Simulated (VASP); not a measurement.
# KH (distorted rocksalt): one r²SCAN single-point calculation in two programs

```
K H
1.0
     0.02830    2.88410    2.88380
     2.85940    0.04500    2.86710
     2.86120    2.86920    0.04320
K H
1 1
Cartesian
  2.8463 0.0544 2.8472
  2.9360 2.9055 2.8483
```

Each program uses its own PAW datasets. VASP's cell holds 10 valence electrons and the unnamed code's 10. The unnamed code's stress includes a Pulay correction; VASP's doesn't.

Cutoffs: 520 eV in VASP, 500 eV in the unnamed code. k meshes: 6×6×6 and 6×6×6.

```json
{"": "gap between bands v and c on the k mesh", "VASP": "3.81 eV", "unnamed code": "3.81 eV"}
{"": "least direct gap on the k mesh", "VASP": "3.88 eV", "unnamed code": "3.87 eV"}
{"": "pressure", "VASP": "-0.3 GPa", "unnamed code": "-0.3 GPa"}
{"": "largest force", "VASP": "0.06 eV/Å", "unnamed code": "0.06 eV/Å"}
```

Forces (eV/Å), VASP:

```json
{"atom": "K", "Fx": "0.060", "Fy": "-0.002", "Fz": "-0.022"}
{"atom": "H", "Fx": "-0.060", "Fy": "0.002", "Fz": "0.022"}
```

unnamed code:

| atom | Fx | Fy | Fz |
| --- | --- | --- | --- |
| K | 0.059 | -0.002 | -0.021 |
| H | -0.059 | 0.002 | 0.021 |

Cost: the r2SCAN single point behind this (2 atoms in its input) took 3.6 min (wall time) on one MPI rank of Intel Xeon Platinum 8488C. The command was `mpirun -np 1 vasp_std`. The host was shared, so the time is rough.
